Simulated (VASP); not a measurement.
# ThSb in VASP: further runs

ThSb is run at these levels: PBEsol; tasks: single point.

All numbers are computed with VASP 6.6.1; they aren't measurements. Logs are shortened: lines on timing, memory, paths and dates and some standing lists are left out, and cuts for length are marked.

## 1. The cell of the first run

The structure is monoclinic, space group Cm (No. 8). Conventional cell: a = 6.294 Å, b = 6.294 Å, c = 4.451 Å, α = 90.00°, β = 135.00°, γ = 90.00°. Within 4.0 Å of Th (site symmetry m) lie 6 Sb at 3.07 to 3.23 Å. Within 4.0 Å of Sb (site symmetry m) lie 6 Th at 3.07 to 3.23 Å.

## 2. Single point, PBEsol (atoms displaced along several vibrational modes)

INCAR

```
SYSTEM = ThSb
  PREC = Accurate
  ENCUT = 520
  EDIFF = 1E-6
  ISMEAR = 0
  SIGMA = 0.15
  LREAL = .FALSE.
  LASPH = .TRUE.
  NELM = 100
  ALGO = Normal
  ISIF = 2
  LWAVE = .FALSE.
  LCHARG = .FALSE.
  GGA = PS
  NBANDS = 16
```

KPOINTS

```
Automatic mesh
0
G
  12 12 12
  0 0 0
```

POSCAR

```
ThSb
1.0
    0.0000000000      3.1471025836      3.1471025836
    3.1471025836      0.0000000000      3.1471025836
    3.1471025836      3.1471025836      0.0000000000
Th Sb
1 1
Direct
    0.5064527695      0.4978490768      0.5021509232
   -0.0122970253      0.0040990084     -0.0040990084
```

Potentials or basis: VASP PAW PBE potentials, release 64 (Th, Sb).

The run is started by

```bash
cat potpaw_PBE.64/Th/POTCAR potpaw_PBE.64/Sb/POTCAR > POTCAR
mpirun -np 1 vasp_std > vasp.out
```

OUTCAR:

```text
SYSTEM = ThSb
   PREC = Accurate
   ENCUT = 520
   EDIFF = 1E-6
   ISMEAR = 0
   LREAL = .FALSE.
   LASPH = .TRUE.
   NELM = 100
   ISIF = 2
   GGA = PS

 ion  position               nearest neighbor table
   1  0.506  0.498  0.502-   2 3.07   2 3.11   2 3.15   2 3.15   2 3.19   2 3.23
   2  0.988  0.004  0.996-   1 3.07   1 3.11   1 3.15   1 3.15   1 3.19   1 3.23

  LATTYP: Found a face centered cubic cell.
 ALAT       =     6.2942051672

  Lattice vectors:

 A1 = (   0.0000000000,   3.1471025836,   3.1471025836)
 A2 = (   3.1471025836,   0.0000000000,   3.1471025836)
 A3 = (   3.1471025836,   3.1471025836,   0.0000000000)

Analysis of symmetry for initial positions (statically):
=====================================================================
 Subroutine PRICEL returns:
 Original cell was already a primitive cell.

 Routine SETGRP: Setting up the symmetry group for a
 face centered cubic supercell.

 Subroutine GETGRP returns: Found  2 space group operations
 (whereof  2 operations were pure point group operations)
 out of a pool of 48 trial point group operations.

The static configuration has the point symmetry C_1h.

Analysis of symmetry for dynamics (positions and initial velocities):
=====================================================================
 Subroutine PRICEL returns:
 Original cell was already a primitive cell.

 Routine SETGRP: Setting up the symmetry group for a
 face centered cubic supercell.

 Subroutine GETGRP returns: Found  2 space group operations
 (whereof  2 operations were pure point group operations)
 out of a pool of 48 trial point group operations.

The dynamic configuration has the point symmetry C_1h.

 Subroutine INISYM returns: Found  2 space group operations
 (whereof  2 operations are pure point group operations),
 and found     1 'primitive' translations

----------------------------------------------------------------------------------------

                                     Primitive cell

  volume of cell :      62.3394

  direct lattice vectors                    reciprocal lattice vectors
     0.000000000  3.147102584  3.147102584    -0.158876295  0.158876295  0.158876295
     3.147102584  0.000000000  3.147102584     0.158876295 -0.158876295  0.158876295
     3.147102584  3.147102584  0.000000000     0.158876295  0.158876295 -0.158876295

  length of vectors
     4.450675156  4.450675156  4.450675156     0.275181816  0.275181816  0.275181816

  position of ions in fractional coordinates (direct lattice)
     0.506452770  0.497849077  0.502150923
     0.987702975  0.004099008  0.995900992

  ion indices of the primitive-cell ions
   primitive index   ion index
                 1           1
                 2           2

[... 76 lines left out ...]
   NFREE  =      0    steps in history (QN), initial steepest desc. (CG)
   ISIF   =      2    stress and relaxation
   ISYM   =      2    0-nonsym 1-usesym 2-fastsym
   POTIM  = 0.5000    time-step for ionic-motion
   TEBEG  =    0.0;   TEEND  =   0.0 temperature during run
   PSTRESS=    0.0 pullay stress
   NELECT =      17.0000    total number of electrons
   NUPDOWN=      -1.0000    fix difference up-down
   EMIN   =  10.00;   EMAX   =-10.00  energy-range for DOS
   EFERMI =   0.00;   METHOD = LEGACY
   ISMEAR =     0;   SIGMA  =   0.15  broadening in eV -4-tet -1-fermi 0-gaus
   EFERMI_NEDOS =   21; number of points for ismear=-14 and -15
   IALGO  =     38    algorithm
   IMIX   =      4    mixing-type and parameters
     AMIX     =   0.40;   BMIX     =  1.00
     AMIX_MAG =   1.60;   BMIX_MAG =  1.00
  volume/ion in A,a.u.               =      31.17       210.34
  Fermi-wavevector in a.u.,A,eV,Ry     =   1.061623  2.006176 15.334351  1.127043
  Thomas-Fermi vector in A             =   2.197045
   LORBIT       =      0    0 simple, 1 ext, 2 COOP (PROOUT), +10 PAW based schemes
   GGA     = PS    functional components
   LHFCALC =     F    Hartree Fock is set to
   AEXX    =    0.0000 exact exchange contribution
   IVDW    =     0    specifies the selected vdW correction
   LEPSILON=     F    determine dielectric tensor
   LRPA    =     F    only Hartree local field effects (RPA)
 non-spin polarized calculation
 Gauss-broadening in eV      SIGMA  =   0.15
  energy-cutoff  :      520.00
  volume of cell :       62.34
 maximum number of plane-waves:      1700
 NGX is ok and might be reduce to    36
   NGX = 17   NGY = 17   NGZ = 17

 number of electron      16.9999999 magnetization

 Free energy of the ion-electron system (eV)
  ---------------------------------------------------
  ext. energy  EPLUGINS =         0.00000000
  ---------------------------------------------------
  free energy    TOTEN  =       -14.44844111 eV

  energy without entropy =      -14.43381623  energy(sigma->0) =      -14.44112867

 E-fermi :   7.5733     XC(G=0): -10.3334

 val. band max:        7.5704118708   @ k =   0.0000   0.0000   0.0000
 cond. band min:       7.5747445854   @ k =   0.3333   0.0833   0.0000
 fundamental gap:      0.0043327146
 Fermi energy:         7.5733038666

 k-point     1 :       0.0000    0.0000    0.0000
  band No.  band energies     occupation
      1     -32.6049      2.00000
      2     -10.4086      2.00000
      3     -10.4037      2.00000
      4     -10.4021      2.00000
      5      -2.8947      2.00000
      6       6.3993      2.00000
[... 433 lines left out ...]
      3     -10.4341      2.00000
      4     -10.4159      2.00000
      5      -2.1485      2.00000
      6       4.3227      2.00000
[... 8 lines left out ...]
     15       9.6850      0.00000
     16       9.7973      0.00000

 [... further k-points ...]

------------------------ aborting loop because EDIFF is reached ----------------------------------------

  FORCE on cell =-STRESS in cart. coord.  units (eV):
  Direction    XX          YY          ZZ          XY          YZ          ZX
  --------------------------------------------------------------------------------------
  -------------------------------------------------------------------------------------
  Total        0.0423890      0.2877992      0.1035518      0.0000000     -0.0381244      0.0000000
  in kB        1.0894341      7.3966898      2.6613730      0.0000000     -0.9798312      0.0000000
  external PRESSURE =       3.7158323 kB  Pullay stress =       0.0000000 kB

 VOLUME and BASIS-vectors are now :
 -----------------------------------------------------------------------------
  energy-cutoff  :      520.00
  volume of cell :       62.34
      direct lattice vectors                 reciprocal lattice vectors
     0.000000000  3.147102584  3.147102584    -0.158876295  0.158876295  0.158876295
     3.147102584  0.000000000  3.147102584     0.158876295 -0.158876295  0.158876295
     3.147102584  3.147102584  0.000000000     0.158876295  0.158876295 -0.158876295

 POSITION                                       TOTAL-FORCE (eV/Angst)
 -----------------------------------------------------------------------------------
      3.14710      3.17418      3.16064         0.000000     -0.616037     -0.303790
      3.14710      6.24261      3.12130         0.000000      0.616037      0.303790
 -----------------------------------------------------------------------------------
    total drift:                                0.000000      0.000202      0.000202

  FREE ENERGIE OF THE ION-ELECTRON SYSTEM (eV)
  ---------------------------------------------------
  free  energy   TOTEN  =       -14.4484411095 eV

  energy  without entropy=      -14.4338162310  energy(sigma->0) =      -14.44112867
```

OSZICAR:

```text
N       E                     dE             d eps       ncg     rms          rms(c)
DAV:   1     0.128245913724E+03    0.12825E+03   -0.62729E+03 15232   0.879E+02
DAV:   2    -0.218704357561E+01   -0.13043E+03   -0.12516E+03 18288   0.213E+02
DAV:   3    -0.148448425890E+02   -0.12658E+02   -0.12348E+02 22064   0.714E+01
DAV:   4    -0.155647748164E+02   -0.71993E+00   -0.71888E+00 24776   0.140E+01
DAV:   5    -0.155716664411E+02   -0.68916E-02   -0.68902E-02 21584   0.136E+00    0.286E+01
DAV:   6    -0.145349740781E+02    0.10367E+01   -0.29188E+00 23176   0.801E+00    0.211E+01
DAV:   7    -0.145211528886E+02    0.13821E-01   -0.23318E+00 26512   0.742E+00    0.654E+00
DAV:   8    -0.144902255728E+02    0.30927E-01   -0.14717E+00 24264   0.600E+00    0.111E+00
DAV:   9    -0.144484991222E+02    0.41726E-01   -0.30692E-01 23040   0.274E+00    0.242E-01
DAV:  10    -0.144484228865E+02    0.76236E-04   -0.70747E-03 19824   0.579E-01    0.322E-01
DAV:  11    -0.144484445674E+02   -0.21681E-04   -0.32128E-04 24760   0.100E-01    0.542E-02
DAV:  12    -0.144484408521E+02    0.37152E-05   -0.16895E-05 21624   0.231E-02    0.616E-02
DAV:  13    -0.144484411095E+02   -0.25734E-06   -0.75269E-07 15864   0.623E-03
   1 F= -.14448441E+02 E0= -.14441129E+02  d E =-.146249E-01
```

stdout:

```text
POSCAR found type information on POSCAR ThSb
 POSCAR found :  2 types and       2 ions
 scaLAPACK will be used
 -----------------------------------------------------------------------------
|                                                                             |
|                                                                             |
|     You enforced a specific xc type in the INCAR file but a different       |
|     I HOPE YOU KNOW WHAT YOU ARE DOING!                                     |
|                                                                             |
 -----------------------------------------------------------------------------

 LDA part: xc-table for (Slater+PW92), standard interpolation
 POSCAR, INCAR and KPOINTS ok, starting setup
 FFT: planning ... GRIDC
 FFT: planning ... GRID_SOFT
 FFT: planning ... GRID
 WAVECAR not read
 entering main loop
```

It took 3.3 min on 1 thread of Intel Xeon 6975P-C (Granite Rapids), shared host; peak memory 0.7 GiB.

What came out:

```yaml
Free_energy: -14.4484 eV
Pressure: 0.4 GPa
Largest_force: 0.687 eV/Å
Band_gap_on_the_k_mesh: zero (an odd number of electrons rules out a gap without spin polarisation)
```

Forces on the atoms (eV/Å):
```
Th   0.000 -0.616 -0.304
Sb   0.000  0.616  0.304
```

Caveat: the cell differs from its parent crystal (atoms displaced along several vibrational modes); the PAW data sets were made with another functional, which shifts forces and pressure a little; spin-orbit coupling is left out, which moves the levels of the heavy elements; an odd number of electrons without spin polarisation forces a metal; a magnetic or distorted state may lie lower.

## 3. Single point, PBEsol (atoms displaced along several vibrational modes)

INCAR

```
SYSTEM = ThSb
PREC = Accurate
ENCUT = 520
EDIFF = 1E-6
ISMEAR = 0
SIGMA = 0.15
LREAL = .False.
LASPH = .True.
NELM = 100
ALGO = Normal
ISIF = 2
LWAVE = .False.
LCHARG = .False.
GGA = PS
NBANDS = 16
```

KPOINTS

```
regular mesh
0
Gamma
  12 12 12
  0 0 0
```

POSCAR

```
ThSb
1.0
    0.0000000000      3.1471025836      3.1471025836
    3.1471025836      0.0000000000      3.1471025836
    3.1471025836      3.1471025836      0.0000000000
Th Sb
1 1
Direct
    0.5086036927      0.4956981537      0.5043018463
   -0.0163960337      0.0081980168     -0.0081980168
```

Potentials or basis: VASP PAW PBE potentials, release 64 (Th, Sb).

The run is started by

```bash
cat potpaw_PBE.64/Th/POTCAR potpaw_PBE.64/Sb/POTCAR > POTCAR
mpirun -np 1 vasp_std > vasp.out
```

It took 3.1 min on 1 thread of Intel Xeon 6975P-C (Granite Rapids), shared host; peak memory 0.7 GiB.

It converged, with:

```yaml
Free_energy: -14.4180 eV
Pressure: 0.6 GPa
Largest_force: 0.982 eV/Å
Band_gap_on_the_k_mesh: zero (an odd number of electrons rules out a gap without spin polarisation)
```

Forces in eV/Å, atoms in the order of the input:
```
Th   0.000 -0.935 -0.300
Sb   0.000  0.935  0.300
```

Stress tensor (GPa, compression positive):
```
 0.06  0.00  0.00
 0.00  1.48 -0.15
 0.00 -0.15  0.22
```

Levels at points of the mesh, in eV from the Fermi level:
```csv
k point,band 5,band 6,band 7,band 8,band 9,band 10,band 11,band 12,band 13,band 14
"(0.00, 0.00, 0.00)",-10.47,-1.21,-1.21,-1.18,-0.04,0.03,0.03,0.93,0.96,1.01
"(0.50, 0.00, 0.00)",-8.50,-4.98,-3.05,-3.04,0.76,1.31,1.31,1.83,1.85,2.04
"(0.00, 0.50, 0.00)",-8.49,-4.99,-3.04,-3.02,0.76,1.31,1.31,1.83,1.85,2.04
"(0.50, 0.50, 0.00)",-9.68,-2.33,-2.02,-1.37,-1.17,1.48,1.56,1.67,1.70,2.02
"(0.00, 0.50, 0.50)",-9.68,-2.33,-2.03,-1.37,-1.15,1.49,1.57,1.67,1.70,2.02
"(0.50, 0.00, 0.50)",-9.68,-2.31,-1.85,-1.37,-1.34,1.48,1.53,1.69,1.70,2.02
```

Caveat: the cell differs from its parent crystal (atoms displaced along several vibrational modes); the PAW data sets were made with another functional, which shifts forces and pressure a little; spin-orbit coupling is left out, which moves the levels of the heavy elements; an odd number of electrons without spin polarisation forces a metal; a magnetic or distorted state may lie lower.

## 4. Single point, PBEsol (atoms displaced along a vibrational mode)

INCAR

```
SYSTEM = ThSb
ALGO = Normal
EDIFF = 1E-7
ENCUT = 520
GGA = PS
ISIF = 2
ISMEAR = 0
LASPH = .True.
LCHARG = .False.
LREAL = .False.
LWAVE = .False.
NBANDS = 16
NELM = 100
PREC = Accurate
SIGMA = 0.15
```

KPOINTS

```
k-points
0
Gamma
  12 12 12
  0 0 0
```

POSCAR

```
ThSb
1.0
    0.0000000000      3.1471025836      3.1471025836
    3.1471025836      0.0000000000      3.1471025836
    3.1471025836      3.1471025836      0.0000000000
Th Sb
1 1
Direct
    0.5043018463      0.4956981537      0.5043018463
   -0.0081980168      0.0081980168     -0.0081980168
```

The run is started by

```bash
cat potpaw_PBE.64/Th/POTCAR potpaw_PBE.64/Sb/POTCAR > POTCAR
mpirun -np 1 vasp_std > vasp.out
```

It took 74 s on 1 thread of Intel Xeon 6975P-C (Granite Rapids), shared host; peak memory 0.37 GiB.

The run converged. Its results:

```yaml
Free_energy: -14.4544 eV
Pressure: 0.3 GPa
Largest_force: 0.618 eV/Å
Band_gap_on_the_k_mesh: zero (an odd number of electrons rules out a gap without spin polarisation)
```

Forces in eV/Å, atoms in the order of the input:
```
Th   0.000 -0.618  0.000
Sb   0.000  0.618  0.000
```

Stress tensor (GPa, compression positive):
```
0.12 0.00 0.00
0.00 0.75 0.00
0.00 0.00 0.12
```

Levels at points of the mesh, in eV from the Fermi level:
```tsv
k point	band 5	band 6	band 7	band 8	band 9	band 10	band 11	band 12	band 13	band 14
(0.00, 0.00, 0.00)	-10.47	-1.16	-1.16	-1.15	-0.04	-0.01	-0.01	0.92	0.94	1.01
(0.50, 0.00, 0.00)	-8.49	-4.99	-3.05	-3.04	0.76	1.31	1.31	1.84	1.85	2.04
(0.50, 0.50, 0.00)	-9.69	-2.33	-1.92	-1.37	-1.26	1.48	1.56	1.68	1.70	2.02
(0.50, 0.00, 0.50)	-9.69	-2.32	-1.82	-1.37	-1.37	1.48	1.54	1.69	1.69	2.02
```

Caveat: the cell differs from its parent crystal (atoms displaced along a vibrational mode); the PAW data sets were made with another functional, which shifts forces and pressure a little; spin-orbit coupling is left out, which moves the levels of the heavy elements; an odd number of electrons without spin polarisation forces a metal; a magnetic or distorted state may lie lower.

## 5. The runs side by side

```tsv
cell	gap on the mesh (eV)	pressure (GPa)	largest force (eV/Å)
as given, atomic positions A	none	0.4	0.69
as given, atomic positions B	none	0.6	0.98
as given, atomic positions C	none	0.3	0.62
```

Alike in all rows: task single point; level PBEsol; potentials or basis VASP PAW PBE potentials, release 64 (Th, Sb); no spin polarisation; k mesh 12 × 12 × 12; cutoff (eV) 520; smearing gaussian 0.15 eV.

Caveats: the PAW data sets were made with another functional, which shifts forces and pressure a little; spin-orbit coupling is left out, which moves the levels of the heavy elements; an odd number of electrons without spin polarisation forces a metal; a magnetic or distorted state may lie lower.

Total energies depend on the potentials used, so only differences within one code and one set of settings carry meaning.
